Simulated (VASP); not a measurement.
# BaTeCO2 (Cm) in VASP: single point with PBE

Aim: the single point of BaTeCO2 with PBE.

All numbers are computed with VASP 6.6.1; they aren't measurements. Logs are shortened: lines on timing, memory, paths and dates and some standing lists are left out, and cuts for length are marked.

### Step 1. The cell of the first run

It takes space group Cm (No. 8, monoclinic). Conventional cell: a = 7.862 Å, b = 5.889 Å, c = 5.762 Å, α = 90.00°, β = 104.00°, γ = 90.00°. Within 3.7 Å of Ba (site symmetry m) lie 4 O at 2.72 to 2.84 Å and 3 C at 3.12 to 3.68 Å and 3 Te at 3.57 to 3.58 Å. C (site symmetry m) has 2 O at 1.27 Å within 1.7 Å. Within 1.7 Å of O (site symmetry 1) lie 1 C at 1.27 Å. Te (site symmetry m) has 1 C at 2.18 Å and 2 O at 2.99 Å within 3.0 Å.

### Step 2. Single point, PBE

Input file INCAR:

```
  PREC = Accurate
  ENCUT = 520
  EDIFF = 1E-6
  ISMEAR = 0
  SIGMA = 0.01
  LREAL = False
  LASPH = True
  NELM = 100
  ALGO = Normal
  ISIF = 2
  LWAVE = False
  LCHARG = False
  GGA = PE
  NBANDS = 24
```

Input file KPOINTS:

```
regular mesh
0
Gamma
  6 6 6
```

Input file POSCAR:

```
BaTeCO2
1.0
    3.0500956759      1.6390386044      3.4832339697
   -3.7306794890      2.1539088072      3.8266922517
    0.1055987687     -3.4609796415      3.4832339697
Ba C O Te
1 1 2 1
Direct
    0.0573269236     -0.1391430977      0.0573269236
    0.4412163748      0.5491167622      0.4412163748
    0.2009227716      0.6454790136      0.5805844238
    0.5805844238      0.6454790136      0.2009227716
    0.6079504862      0.1870692883      0.6079504862
```

Potentials or basis: VASP PAW PBE potentials, release 64 (Ba_sv, C, O, Te).

Command:

```console
> cat potpaw_PBE.64/Ba_sv/POTCAR potpaw_PBE.64/C/POTCAR potpaw_PBE.64/O/POTCAR potpaw_PBE.64/Te/POTCAR > POTCAR
> mpirun -np 1 vasp_std > vasp.out
```

OUTCAR:

```text
PREC = Accurate
   ENCUT = 520
   EDIFF = 1E-6
   ISMEAR = 0
   LREAL = False
   LASPH = True
   NELM = 100
   ISIF = 2
   GGA = PE

 ion  position               nearest neighbor table
   1  0.057  0.861  0.057-   4 2.72   3 2.72   3 2.84   4 2.84   2 3.12   5 3.57   5 3.57   5 3.58

   2  0.441  0.549  0.441-   4 1.27   3 1.27   5 2.18   1 3.12
   3  0.201  0.645  0.581-   2 1.27   1 2.72   1 2.84
   4  0.581  0.645  0.201-   2 1.27   1 2.72   1 2.84
   5  0.608  0.187  0.608-   2 2.18   1 3.57   1 3.57   1 3.58

  LATTYP: Found a base centered monoclinic cell.
 ALAT       =     7.8619051203
 B/A-ratio  =     0.7490542972
 C/A-ratio  =     0.7329036909
 COS(beta)  =    -0.2419699975

  Lattice vectors:

 A1 = (  -0.1055987687,   3.4609796415,  -3.4832339697)
 A2 = (  -3.0500956759,  -1.6390386044,  -3.4832339697)
 A3 = (  -3.7306794890,   2.1539088072,   3.8266922517)

Analysis of symmetry for initial positions (statically):
=====================================================================
 Subroutine PRICEL returns:
 Original cell was already a primitive cell.

 Routine SETGRP: Setting up the symmetry group for a
 base centered monoclinic supercell.

 Subroutine GETGRP returns: Found  2 space group operations
 (whereof  2 operations were pure point group operations)
 out of a pool of  4 trial point group operations.

The static configuration has the point symmetry C_1h.

Analysis of symmetry for dynamics (positions and initial velocities):
=====================================================================
 Subroutine PRICEL returns:
 Original cell was already a primitive cell.

 Routine SETGRP: Setting up the symmetry group for a
 base centered monoclinic supercell.

 Subroutine GETGRP returns: Found  2 space group operations
 (whereof  2 operations were pure point group operations)
 out of a pool of  4 trial point group operations.

The dynamic configuration has the point symmetry C_1h.

 Subroutine INISYM returns: Found  2 space group operations
 (whereof  2 operations are pure point group operations),
 and found     1 'primitive' translations

----------------------------------------------------------------------------------------

                                     Primitive cell

  volume of cell :     129.4233

  direct lattice vectors                    reciprocal lattice vectors
     3.050095676  1.639038604  3.483233970     0.160300947  0.103527935  0.098006765
    -3.730679489  2.153908807  3.826692252    -0.137259376  0.079246737  0.082901628
     0.105598769 -3.460979641  3.483233970    -0.009507348 -0.190588660  0.098006765

  length of vectors
     4.911461093  5.762019280  4.911461093     0.214522150  0.178865484  0.214522150

  position of ions in fractional coordinates (direct lattice)
     0.057326924  0.860856902  0.057326924
     0.441216375  0.549116762  0.441216375
     0.200922772  0.645479014  0.580584424
     0.580584424  0.645479014  0.200922772
     0.607950486  0.187069288  0.607950486

  ion indices of the primitive-cell ions
   primitive index   ion index
                 1           1
                 2           2
                 3           3
                 4           4
                 5           5

----------------------------------------------------------------------------------------

 KPOINTS: regular mesh

Automatic generation of k-mesh.
 Grid dimensions read from file:
 generate k-points for:    6    6    6

 Generating k-lattice:

  Cartesian coordinates                     Fractional coordinates (reciprocal lattice)
     0.026716825  0.017254656  0.016334461     0.166666667  0.000000000 -0.000000000
    -0.022876563  0.013207790  0.013816938     0.000000000  0.166666667  0.000000000
    -0.001584558 -0.031764777  0.016334461    -0.000000000 -0.000000000  0.166666667

  Length of vectors
     0.035753692  0.029810914  0.035753692

  Shift w.r.t. Gamma in fractional coordinates (k-lattice)
     0.000000000  0.000000000  0.000000000

 Subroutine IBZKPT returns following result:
 ===========================================

 Found     68 irreducible k-points:

 Following reciprocal coordinates:
            Coordinates               Weight
  0.000000  0.000000  0.000000      1.000000
  0.166667 -0.000000  0.000000      4.000000
  0.333333 -0.000000  0.000000      4.000000
  0.500000  0.000000  0.000000      2.000000
  0.000000  0.166667  0.000000      2.000000
  0.166667  0.166667  0.000000      4.000000
[... 16 lines left out ...]
  0.500000 -0.000000  0.166667      4.000000
 -0.333333  0.000000  0.166667      4.000000
 [... further k-points ...]
   k-points           NKPTS =     68   k-points in BZ     NKDIM =     68   number of bands    NBANDS=     24
   number of dos      NEDOS =    301   number of ions     NIONS =      5
   total plane-waves  NPLWV =  76800
   dimension x,y,z NGX =    40 NGY =   48 NGZ =   40
   dimension x,y,z NGXF=    80 NGYF=   96 NGZF=   80
   ions per type =               1   1   2   1
   NGX,Y,Z   is equivalent  to a cutoff of  13.54, 13.85, 13.54 a.u.
   NGXF,Y,Z  is equivalent  to a cutoff of  27.08, 27.70, 27.08 a.u.
 SYSTEM =  unknown system
   PREC   = accura    normal or accurate (medium, high low for compatibility)
   ISTART =      0    job   : 0-new  1-cont  2-samecut
   ICHARG =      2    charge: 1-file 2-atom 10-const
   ISPIN  =      1    spin polarized calculation?
   LNONCOLLINEAR =      F non collinear calculations
   LSORBIT =      F    spin-orbit coupling
   LASPH  =      T    aspherical Exc in radial PAW
   ENCUT  =  520.0 eV  38.22 Ry    6.18 a.u.   9.13 10.71  9.13*2*pi/ulx,y,z
   NELM   =    100;   NELMIN=  2; NELMDL= -5     # of ELM steps
   EDIFF  = 0.1E-05   stopping-criterion for ELM
   LREAL  =      F    real-space projection
   EDIFFG = 0.1E-04   stopping-criterion for IOM
   NSW    =      0    number of steps for IOM
   IBRION =     -1    ionic relax: 0-MD 1-quasi-New 2-CG
   NFREE  =      0    steps in history (QN), initial steepest desc. (CG)
   ISIF   =      2    stress and relaxation
   ISYM   =      2    0-nonsym 1-usesym 2-fastsym
   POTIM  = 0.5000    time-step for ionic-motion
   TEBEG  =    0.0;   TEEND  =   0.0 temperature during run
   PSTRESS=    0.0 pullay stress
   NELECT =      32.0000    total number of electrons
   NUPDOWN=      -1.0000    fix difference up-down
   EMIN   =  10.00;   EMAX   =-10.00  energy-range for DOS
   EFERMI =   0.00;   METHOD = LEGACY
   ISMEAR =     0;   SIGMA  =   0.01  broadening in eV -4-tet -1-fermi 0-gaus
   EFERMI_NEDOS =   21; number of points for ismear=-14 and -15
   IALGO  =     38    algorithm
   IMIX   =      4    mixing-type and parameters
     AMIX     =   0.40;   BMIX     =  1.00
     AMIX_MAG =   1.60;   BMIX_MAG =  1.00
  volume/ion in A,a.u.               =      25.88       174.68
  Fermi-wavevector in a.u.,A,eV,Ry     =   1.027513  1.941718 14.364802  1.055783
  Thomas-Fermi vector in A             =   2.161462
   LORBIT       =      0    0 simple, 1 ext, 2 COOP (PROOUT), +10 PAW based schemes
   GGA     = PE    functional components
   LHFCALC =     F    Hartree Fock is set to
   AEXX    =    0.0000 exact exchange contribution
   IVDW    =     0    specifies the selected vdW correction
   LEPSILON=     F    determine dielectric tensor
   LRPA    =     F    only Hartree local field effects (RPA)
 non-spin polarized calculation
 Gauss-broadening in eV      SIGMA  =   0.01
  energy-cutoff  :      520.00
  volume of cell :      129.42
 maximum number of plane-waves:      3500
 NGX is ok and might be reduce to    40
   NGX = 19   NGY = 21   NGZ = 19

 number of electron      32.0000001 magnetization

 Free energy of the ion-electron system (eV)
  ---------------------------------------------------
  ext. energy  EPLUGINS =         0.00000000
  ---------------------------------------------------
  free energy    TOTEN  =       -31.53351601 eV

  energy without entropy =      -31.53351601  energy(sigma->0) =      -31.53351601

 E-fermi :   1.4022     XC(G=0):  -7.9227

 val. band max:        1.2807804620   @ k =   0.0000   0.0000   0.0000
 cond. band min:       3.6329568686   @ k =   0.0000   0.0000   0.0000
 fundamental gap:      2.3521764066
 Fermi energy:         1.4021922950

 k-point     1 :       0.0000    0.0000    0.0000
  band No.  band energies     occupation
      1     -25.6834      2.00000
      2     -21.0118      2.00000
      3     -18.6906      2.00000
      4     -10.9694      2.00000
      5     -10.9413      2.00000
      6     -10.8568      2.00000
[... 16 lines left out ...]
     23       7.3732      0.00000
     24       7.8520      0.00000

 k-point     2 :       0.1667   -0.0000    0.0000
  band No.  band energies     occupation
      1     -25.6796      2.00000
      2     -21.0185      2.00000
      3     -18.6938      2.00000
      4     -10.9850      2.00000
      5     -10.9361      2.00000
      6     -10.8540      2.00000
[... 16 lines left out ...]
     23       7.5392      0.00000
     24       7.9263      0.00000

 k-point     3 :       0.3333   -0.0000    0.0000
  band No.  band energies     occupation
      1     -25.6719      2.00000
      2     -21.0320      2.00000
      3     -18.7000      2.00000
      4     -10.9987      2.00000
      5     -10.9050      2.00000
      6     -10.8852      2.00000
[... 16 lines left out ...]
     23       7.4649      0.00000
     24       7.9871      0.00000

 k-point     4 :       0.5000    0.0000    0.0000
  band No.  band energies     occupation
      1     -25.6681      2.00000
      2     -21.0388      2.00000
      3     -18.7030      2.00000
      4     -10.9761      2.00000
      5     -10.9376      2.00000
      6     -10.8812      2.00000
[... 16 lines left out ...]
     23       7.7959      0.00000
     24       7.8681      0.00000

 k-point     5 :       0.0000    0.1667    0.0000
  band No.  band energies     occupation
      1     -25.6832      2.00000
      2     -21.0120      2.00000
      3     -18.6906      2.00000
      4     -10.9662      2.00000
      5     -10.9360      2.00000
      6     -10.8570      2.00000
[... 16 lines left out ...]
     23       7.5237      0.00000
     24       7.6762      0.00000

 k-point     6 :       0.1667    0.1667    0.0000
  band No.  band energies     occupation
      1     -25.6795      2.00000
      2     -21.0185      2.00000
      3     -18.6937      2.00000
      4     -10.9963      2.00000
      5     -10.9370      2.00000
      6     -10.8541      2.00000
[... 16 lines left out ...]
     23       7.5982      0.00000
     24       7.8758      0.00000
[... 379 lines left out ...]
 k-point    21 :       0.1667   -0.0000    0.1667
  band No.  band energies     occupation
      1     -25.6765      2.00000
      2     -21.0222      2.00000
      3     -18.6982      2.00000
      4     -11.0142      2.00000
      5     -10.9092      2.00000
      6     -10.8576      2.00000
[... 16 lines left out ...]
     23       7.4325      0.00000
     24       8.0230      0.00000

 k-point    22 :       0.3333   -0.0000    0.1667
  band No.  band energies     occupation
      1     -25.6692      2.00000
      2     -21.0340      2.00000
      3     -18.7052      2.00000
      4     -11.0206      2.00000
      5     -10.9127      2.00000
      6     -10.8800      2.00000
[... 16 lines left out ...]
     23       7.6942      0.00000
     24       8.1990      0.00000

 k-point    23 :       0.5000   -0.0000    0.1667
  band No.  band energies     occupation
      1     -25.6650      2.00000
      2     -21.0422      2.00000
      3     -18.7076      2.00000
      4     -10.9926      2.00000
      5     -10.9639      2.00000
      6     -10.8804      2.00000
[... 16 lines left out ...]
     23       7.6803      0.00000
     24       8.3100      0.00000

 k-point    24 :      -0.3333    0.0000    0.1667
  band No.  band energies     occupation
      1     -25.6681      2.00000
      2     -21.0385      2.00000
      3     -18.7032      2.00000
      4     -11.0465      2.00000
      5     -10.9070      2.00000
      6     -10.8719      2.00000
[... 16 lines left out ...]
     23       7.7938      0.00000
     24       7.9909      0.00000

 [... further k-points ...]
[... 5 lines left out ...]
  --------------------------------------------------------------------------------------
  -------------------------------------------------------------------------------------
  Total        0.5425726      0.7828651      0.2423279      0.2080994     -0.0209732      0.0363274
  in kB        6.7167017      9.6913691      2.9998644      2.5761375     -0.2596351      0.4497100
  external PRESSURE =       6.4693117 kB  Pullay stress =       0.0000000 kB

 VOLUME and BASIS-vectors are now :
 -----------------------------------------------------------------------------
  energy-cutoff  :      520.00
  volume of cell :      129.42
      direct lattice vectors                 reciprocal lattice vectors
     3.050095676  1.639038604  3.483233970     0.160300947  0.103527935  0.098006765
    -3.730679489  2.153908807  3.826692252    -0.137259376  0.079246737  0.082901628
     0.105598769 -3.460979641  3.483233970    -0.009507348 -0.190588660  0.098006765

 POSITION                                       TOTAL-FORCE (eV/Angst)
 -----------------------------------------------------------------------------------
     -3.03067      1.74976      3.69360        -0.053599      0.030945      0.032253
     -0.65623      0.37888      5.17502         0.258275     -0.149115     -0.019755
     -1.73393     -0.28977      5.19222        -0.225606     -0.171987     -0.011230
     -0.61602      1.64651      5.19222         0.036142      0.281374     -0.011230
      1.22061     -0.70472      4.95112        -0.015212      0.008783      0.009962
 -----------------------------------------------------------------------------------
    total drift:                               -0.000734      0.000424      0.000158

  FREE ENERGIE OF THE ION-ELECTRON SYSTEM (eV)
  ---------------------------------------------------
  free  energy   TOTEN  =       -31.5335160121 eV

  energy  without entropy=      -31.5335160121  energy(sigma->0) =      -31.53351601
```

It took 2.3 min on 1 thread of Intel Xeon Platinum 8488C (Sapphire Rapids), shared host; peak memory 0.42 GiB.

What came out:

```yaml
Free_energy: -31.5335 eV
Pressure: 0.6 GPa
Largest_force: 0.299 eV/Å
Band_gap_on_the_k_mesh: 2.35 eV
```

Forces in eV/Å, atoms in the order of the input:
```
Ba  -0.054  0.031  0.032
C    0.258 -0.149 -0.020
O   -0.226 -0.172 -0.011
O    0.036  0.281 -0.011
Te  -0.015  0.009  0.010
```

Caveat: spin-orbit coupling is left out, which moves the levels of the heavy elements. A k mesh can miss the band edges.
